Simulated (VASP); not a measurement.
# CoS (P-6m2) in VASP: further runs, part 3 of 3

VASP 6.6.1. The steps go on from the part before.

**5. Relaxation of cell and atoms, LDA, collinear spin, ferromagnetic start, target pressure 20 GPa, at which the enthalpy is minimised**

Contents of INCAR:

```
SYSTEM = CoS
ALGO = Fast
EDIFF = 1E-7
EDIFFG = -0.005
ENCUT = 600
IBRION = 2
ISIF = 3
ISMEAR = -1
ISPIN = 2
LASPH = .TRUE.
LCHARG = .FALSE.
LMAXMIX = 4
LORBIT = 11
LREAL = .FALSE.
LWAVE = .FALSE.
MAGMOM = 2 0
NELM = 120
NSW = 60
PREC = Accurate
PSTRESS = 200
SIGMA = 0.05
```

Contents of KPOINTS:

```
k-points
0
G
  7 7 6
  0 0 0
```

Contents of POSCAR:

```
CoS
1.0
    3.4555228400      0.0000000000      0.0000000000
   -1.7277614200      2.9925705600      0.0000000000
    0.0000000000      0.0000000000      3.3724190900
Co S
1 1
Direct
    0.0000000000      0.0000000000      0.0000000000
    0.6666666667      0.3333333333      0.5000000000
```

Potentials or basis: VASP PAW LDA potentials, release 64 (Co, S).

Launch:

```bash
> cat potpaw_LDA.64/Co/POTCAR potpaw_LDA.64/S/POTCAR > POTCAR
> mpirun -np 1 vasp_std > vasp.out
```

OUTCAR:

```text
SYSTEM = CoS
   EDIFF = 1E-7
   EDIFFG = -0.005
   ENCUT = 600
   IBRION = 2
   ISIF = 3
   ISMEAR = -1
   ISPIN = 2
   LASPH = .TRUE.
   LORBIT = 11
   LREAL = .FALSE.
   NELM = 120
   NSW = 60
   PREC = Accurate
   PSTRESS = 200

 ion  position               nearest neighbor table
   1  0.000  0.000  0.000-   2 2.61   2 2.61   2 2.61   2 2.61   2 2.61   2 2.61
   2  0.667  0.333  0.500-   1 2.61   1 2.61   1 2.61   1 2.61   1 2.61   1 2.61

  LATTYP: Found a hexagonal cell.
 ALAT       =     3.4555228400
 C/A-ratio  =     0.9759504556

  Lattice vectors:

 A1 = (   3.4555228400,   0.0000000000,   0.0000000000)
 A2 = (  -1.7277614200,   2.9925705600,   0.0000000000)
 A3 = (   0.0000000000,   0.0000000000,   3.3724190900)

Analysis of symmetry for initial positions (statically):
=====================================================================
 Subroutine PRICEL returns:
 Original cell was already a primitive cell.

 Routine SETGRP: Setting up the symmetry group for a
 hexagonal supercell.

 Subroutine GETGRP returns: Found 12 space group operations
 (whereof 12 operations were pure point group operations)
 out of a pool of 24 trial point group operations.

The static configuration has the point symmetry D_3h.

Analysis of symmetry for dynamics (positions and initial velocities):
=====================================================================
 Subroutine PRICEL returns:
 Original cell was already a primitive cell.

 Routine SETGRP: Setting up the symmetry group for a
 hexagonal supercell.

 Subroutine GETGRP returns: Found 12 space group operations
 (whereof 12 operations were pure point group operations)
 out of a pool of 24 trial point group operations.

The dynamic configuration has the point symmetry D_3h.

Analysis of structural, dynamic, and magnetic symmetry:
=====================================================================
 Subroutine PRICEL returns:
 Original cell was already a primitive cell.

 Routine SETGRP: Setting up the symmetry group for a
 hexagonal supercell.

 Subroutine GETGRP returns: Found 12 space group operations
 (whereof 12 operations were pure point group operations)
 out of a pool of 24 trial point group operations.

The overall configuration has the point symmetry D_3h.

 Subroutine INISYM returns: Found 12 space group operations
 (whereof 12 operations are pure point group operations),
 and found     1 'primitive' translations

----------------------------------------------------------------------------------------

                                     Primitive cell

  volume of cell :      34.8738

  direct lattice vectors                    reciprocal lattice vectors
     3.455522840  0.000000000  0.000000000     0.289391807  0.167080438  0.000000000
    -1.727761420  2.992570560  0.000000000     0.000000000  0.334160876  0.000000000
     0.000000000  0.000000000  3.372419090     0.000000000  0.000000000  0.296523052

  length of vectors
     3.455522840  3.455522838  3.372419090     0.334160876  0.334160876  0.296523052

  position of ions in fractional coordinates (direct lattice)
     0.000000000  0.000000000  0.000000000
     0.666666667  0.333333333  0.500000000

  ion indices of the primitive-cell ions
   primitive index   ion index
                 1           1
[... 109 lines left out ...]
 maximum number of plane-waves:      1177
 NGX is ok and might be reduce to    28
   NGX = 13   NGY = 13   NGZ = 13

--------------------------------------- Ionic step        1  -------------------------------------------

 number of electron      15.0000002 magnetization       2.0136424

 Free energy of the ion-electron system (eV)
  ---------------------------------------------------
  ext. energy  EPLUGINS =         0.00000000
  ---------------------------------------------------
  free energy    TOTEN  =       -11.76563849 eV

  energy without entropy =      -11.71986539  energy(sigma->0) =      -11.74275194

------------------------ aborting loop because EDIFF is reached ----------------------------------------

  FORCE on cell =-STRESS in cart. coord.  units (eV):
  Direction    XX          YY          ZZ          XY          YZ          ZX
  --------------------------------------------------------------------------------------
  -------------------------------------------------------------------------------------
  Total       -4.6812222     -4.6812222     -6.8900454     -0.0000000      0.0000000      0.0000000
  in kB     -215.0651942   -215.0651938   -316.5431773     -0.0000000      0.0000000      0.0000000
  external PRESSURE =    -448.8911884 kB  Pullay stress =     200.0000000 kB
[... 27 lines left out ...]
 number of electron      15.0000000 magnetization      -0.1296238

 number of electron      15.0000000 magnetization       1.0069955

------------------------ aborting loop EDIFF was not reached (unconverged)  ----------------------------

  FORCE on cell =-STRESS in cart. coord.  units (eV):
  Direction    XX          YY          ZZ          XY          YZ          ZX
  --------------------------------------------------------------------------------------
  -------------------------------------------------------------------------------------
  Total       31.5962146     31.5962146     38.6734207      0.0000000      0.0000000      0.0000000
  in kB     3256.4411352   3256.4411309   3985.8482819      0.0000000      0.0000000      0.0000000
  external PRESSURE =    3299.5768493 kB  Pullay stress =     200.0000000 kB
[... 59 lines left out ...]
  energy  without entropy=      -12.5146046588  energy(sigma->0) =      -12.52564775

  enthalpy is  TOTEN    =        -8.8367383257 eV   P V=        3.6999525185

 E-fermi :   9.1367     XC(G=0): -12.2824

 val. band max:        9.1107129143   @ k =   0.2857   0.2857   0.5000
 cond. band min:       9.1399545363   @ k =   0.2857  -0.0000   0.1667
 fundamental gap:      0.0292416220
 Fermi energy:         9.1367032028

 spin component 1

 k-point     1 :       0.0000    0.0000    0.0000
  band No.  band energies     occupation
      1      -6.9624      1.00000
      2       5.9240      1.00000
      3       5.9240      1.00000
      4       6.5403      1.00000
      5       7.0927      1.00000
      6       8.2456      1.00000
      7       8.2456      1.00000
      8      10.4374      0.00000
      9      10.4374      0.00000
     10      13.2434      0.00000
     11      16.4319      0.00000
     12      17.2764      0.00000
[... 697 lines left out ...]
      1      -4.0197      1.00000
      2       2.7579      1.00000
      3       3.2787      1.00000
      4       3.7369      1.00000
      5       7.2778      1.00000
      6       8.3475      1.00000
      7       8.4578      1.00000
      8       8.8148      0.99840
      9       9.5772      0.00015
     10      12.7913      0.00000
     11      14.0912      0.00000
     12      18.7337      0.00000

 [... further k-points ...]

[... ionic steps 4 to 14 ...]

--------------------------------------- Ionic step       15  -------------------------------------------

 number of electron      14.9999996 magnetization       0.0002817

------------------------ aborting loop because EDIFF is reached ----------------------------------------
[... 71 lines left out ...]
--------------------------------------- Ionic step       17  -------------------------------------------

 number of electron      14.9999996 magnetization       0.0002093

 Free energy of the ion-electron system (eV)
  ---------------------------------------------------
  ext. energy  EPLUGINS =         0.00000000
  ---------------------------------------------------
  free energy    TOTEN  =       -13.07273579 eV

  energy without entropy =      -13.05307475  energy(sigma->0) =      -13.06290527

 E-fermi :  12.4236     XC(G=0): -13.3133

 val. band max:       12.4196939801   @ k =   0.4286   0.1429   0.5000
 cond. band min:      12.4251639529   @ k =   0.1429   0.1429   0.0000
 fundamental gap:      0.0054699728
 Fermi energy:        12.4236364315

 spin component 1

 k-point     1 :       0.0000    0.0000    0.0000
  band No.  band energies     occupation
      1      -5.6582      1.00000
      2       8.0480      1.00000
      3       8.0480      1.00000
      4       8.3894      1.00000
      5      10.2654      1.00000
      6      10.7037      1.00000
      7      10.7037      1.00000
      8      13.9536      0.00000
      9      13.9536      0.00000
     10      18.1315      0.00000
     11      19.7250      0.00000
     12      20.4112      0.00000
[... 742 lines left out ...]
  energy  without entropy=      -13.0530747465  energy(sigma->0) =      -13.06290527

  enthalpy is  TOTEN    =       -10.3780279213 eV   P V=        2.6947078650

 reached required accuracy - stopping structural energy minimisation

 total charge

# of ion       s       p       d       tot
------------------------------------------
    1        0.420   0.607   7.659   8.686
    2        1.353   2.348   0.000   3.701
--------------------------------------------------
tot          1.774   2.954   7.659  12.387

 magnetization (x)

# of ion       s       p       d       tot
------------------------------------------
    1        0.000   0.000   0.000   0.000
    2        0.000   0.000   0.000   0.000
--------------------------------------------------
tot          0.000   0.000   0.000   0.000
```

CONTCAR:

```text
CoS
   1.00000000000000
     2.9812041278085357    0.0000000000000000    0.0000000000000000
    -1.4906020639042679    2.5817985052645689   -0.0000000000000000
     0.0000000000000000   -0.0000000000000000    2.8046470654067557
  Co              S
     1     1
Direct
     0.0000000000000000    0.0000000000000000    0.0000000000000000
     0.6666666667000030    0.3333333332999970    0.5000000000000000

  0.00000000E+00  0.00000000E+00  0.00000000E+00
  0.00000000E+00  0.00000000E+00  0.00000000E+00
```

Wall time 6.4 min (1 thread of AMD EPYC 9R45 (Zen 5), shared host); peak memory 0.16 GiB.

Results:

```yaml
Free_energy: -13.0727 eV
Relaxed_volume: 10.79 Å³/atom
Relaxed_cell: a = 2.981 Å, b = 2.981 Å, c = 2.805 Å, α = 90.00°, β = 90.00°, γ = 120.00°
Space_group_after_relaxing_to_0.05_Å: P-6m2 (No. 187)
Energy_change_on_relaxing_the_enthalpy_is_what_falls: -653.5 meV/atom
Ionic_steps: 17
Pressure_after_relaxing: 20.1 GPa
Band_gap_on_the_k_mesh: none (metal or under the smearing width)
Net_moment: 0.00 μB per cell
Valence_electrons_inside_the_program's_atomic_spheres: Co 8.69; S 3.70
```

The path:
```
step  energy change (eV)  largest force (eV/Å)  pressure (GPa)  volume (Å³)
   1              0.0000                0.0000          -24.89        34.87
   2             10.6520                0.0000          349.96        15.55
   3             -0.7711                0.0000          -24.02        29.64
   4             -1.2735                0.0000          -15.24        26.29
   5             -1.0319                0.0000           42.56        20.16
   6             -1.3583                0.0000           14.60        22.06
   7             -1.3159                0.0000           18.84        21.66
   8             -1.2869                0.0000           22.39        21.44
   9             -1.3426                0.0000           16.72        21.90
  10             -1.3088                0.0000           20.08        21.60
  11             -1.3100                0.0000           20.02        21.61
  12             -1.3105                0.0000           19.96        21.61
  13             -1.3103                0.0000           19.93        21.61
  14             -1.3100                0.0000           19.93        21.61
  15             -1.3095                0.0000           19.84        21.61
  16             -1.3097                0.0000           19.92        21.61
  17             -1.3071                0.0000           20.06        21.59
```

Final structure:
```yaml
crystal:
  lattice:
    - [2.98120, 0.00000, 0.00000]
    - [-1.49060, 2.58180, 0.00000]
    - [0.00000, 0.00000, 2.80465]
  atoms:
    - { symbol: Co, position: [0.00000, 0.00000, 0.00000] }
    - { symbol: S, position: [0.66667, 0.33333, 0.50000] }
```

Caveat: the starting moments collapsed, and a magnetic state may lie lower; the cell is relaxed towards a set pressure, so the enthalpy falls and the energy may rise; the volume moved by over 15 % at a fixed basis, so the end points are rough.

**6. Relaxation of cell and atoms, LDA, collinear spin, ferromagnetic start, target pressure 30 GPa, at which the enthalpy is minimised**

Edit INCAR of step 5 so:

```diff
@@ -19,3 +19,3 @@
 PREC = Accurate
-PSTRESS = 200
+PSTRESS = 300
 SIGMA = 0.05
```

KPOINTS is that of step 5.

POSCAR is that of step 5.

Potentials or basis: VASP PAW LDA potentials, release 64 (Co, S).

Launch:

```bash
> cat potpaw_LDA.64/Co/POTCAR potpaw_LDA.64/S/POTCAR > POTCAR
> mpirun -np 1 vasp_std > vasp.out
```

It took 4.6 min on 1 thread of AMD EPYC 9R45 (Zen 5), shared host; peak memory 0.16 GiB.

The run converged. Its results:

- Free energy: -12.9596 eV
- Relaxed volume: 10.43 Å³/atom
- Relaxed cell: a = 2.935 Å, b = 2.935 Å, c = 2.796 Å, α = 90.00°, β = 90.00°, γ = 120.00°
- Space group after relaxing (to 0.05 Å): P-6m2 (No. 187)
- Energy change on relaxing (the enthalpy is what falls): -597.0 meV/atom
- Ionic steps: 17
- Pressure after relaxing: 30.1 GPa
- Band gap on the k mesh: none (metal or under the smearing width)
- Net moment: 0.00 μB per cell
- Valence electrons inside the program's atomic spheres: Co 8.78; S 3.72

Step by step:
```csv
step,energy change (eV),largest force (eV/Å),pressure (GPa),volume (Å³)
1,0.0000,0.0000,-24.89,34.87
2,11.4976,0.0000,574.92,12.55
3,-1.4103,0.0000,-4.07,24.08
4,-1.3954,0.0000,8.74,22.61
5,-1.1723,0.0000,32.03,20.75
6,-1.2169,0.0000,28.42,20.99
7,-1.2145,0.0000,28.44,20.97
8,-1.2091,0.0000,28.70,20.94
9,-1.1963,0.0000,29.56,20.87
10,-1.1895,0.0000,30.06,20.84
11,-1.1903,0.0000,30.34,20.84
12,-1.1933,0.0000,30.12,20.86
13,-1.1944,0.0000,29.99,20.86
14,-1.1941,0.0000,29.99,20.86
15,-1.1937,0.0000,30.04,20.86
16,-1.1938,0.0000,30.13,20.86
17,-1.1940,0.0000,30.05,20.86
```

Final structure:
```
CELL_PARAMETERS angstrom
2.93524 0.00000 0.00000
-1.46762 2.54199 0.00000
0.00000 0.00000 2.79586
ATOMIC_POSITIONS crystal
Co 0.00000 0.00000 0.00000
S 0.66667 0.33333 0.50000
```

Levels at points of the mesh, in eV from the Fermi level:
Spin up:
| k point | band 3 | band 4 | band 5 | band 6 | band 7 | band 8 | band 9 | band 10 | band 11 | band 12 |
| --- | --- | --- | --- | --- | --- | --- | --- | --- | --- | --- |
| (0.00, 0.00, 0.00) | -4.50 | -4.33 | -2.42 | -1.87 | -1.87 | 1.61 | 1.61 | 6.04 | 7.22 | 8.06 |
| (0.00, 0.00, 0.50) | -4.03 | -4.03 | -2.69 | -2.69 | -0.89 | 1.29 | 1.29 | 8.67 | 10.29 | 12.01 |
Spin down:
```
           k point  band 3  band 4  band 5  band 6  band 7  band 8  band 9  band 10  band 11  band 12
(0.00, 0.00, 0.00)   -4.50   -4.33   -2.42   -1.87   -1.87    1.61    1.61     6.04     7.22     8.06
(0.00, 0.00, 0.50)   -4.03   -4.03   -2.69   -2.69   -0.89    1.29    1.29     8.67    10.29    12.01
```

Caveat: the starting moments collapsed, and a magnetic state may lie lower; the cell is relaxed towards a set pressure, so the enthalpy falls and the energy may rise; the volume moved by over 15 % at a fixed basis, so the end points are rough.
